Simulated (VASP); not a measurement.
Here is a VASP 6.6.1 calculation.

File INCAR:

```
SYSTEM = TaAlO3
  PREC = Normal
  ENCUT = 520
  EDIFF = 1E-5
  ISMEAR = 0
  SIGMA = 0.05
  LREAL = Auto
  LASPH = .True.
  NELM = 80
  ALGO = Fast
  ISIF = 3
  LWAVE = .False.
  LCHARG = .False.
  GGA = PE
  IBRION = 2
  NSW = 110
  EDIFFG = -0.03
  ISYM = 0
  KPAR = 4
```

Contents of KPOINTS:

```
regular mesh
0
Gamma
  7 7 3
  0 0 0
```

The input POSCAR:

```
TaAlO3
1.0
    5.7261610700     -0.0184023300      0.0033402800
   -1.4395082200      2.5807439500     -0.0477840500
    0.0043745700     -0.1419964600      7.7162345900
Ta Al O
2 2 6
Direct
    0.9856130700      0.9954483300      0.1507820500
    0.4855653100      0.0129690400      0.1381292100
    0.3197550700      0.4118629400      0.5539764300
    0.8763798600      0.3242484600      0.5421976200
    0.9947887100      0.0503872800      0.6421920700
    0.4798980700      0.9017082100      0.6351432000
    0.1931369200      0.6242531200      0.0406491100
    0.6488506700      0.6896815800      0.0007887600
    0.1659781400      0.5674579800      0.3843816700
    0.7301624800      0.8402598300      0.4053393600
```

Potentials or basis: VASP PAW PBE potentials, release 64 (Ta_pv, Al, O).

The run is started by

```sh
$ cat potpaw_PBE.64/Ta_pv/POTCAR potpaw_PBE.64/Al/POTCAR potpaw_PBE.64/O/POTCAR > POTCAR
$ mpirun -np 4 vasp_std > vasp.out
```

(1) Predict the relaxed cell.

(2) Estimate the relaxed volume.

(3) What does it give for the space group after relaxing (to 0.05 Å)?

(4) What does it give for the band gap on the k mesh?

Answers

(1) a = 5.990 Å, b = 2.994 Å, c = 7.347 Å, α = 78.91°, β = 100.86°, γ = 119.77°.

(2) 11.16 Å³/atom.

(3) Cm (No. 8).

(4) 0.59 eV, indirect (least direct gap 0.77 eV).

Caveat: spin-orbit coupling is left out, which moves the levels of the heavy elements; an odd mesh through Γ misses points on the zone boundary, where band edges often lie.

Cost: the PBE cell relaxation behind this (10 atoms in its input) took 36 min on 4 MPI ranks of Intel Xeon Platinum 8488C (Sapphire Rapids). The host was shared with other jobs.
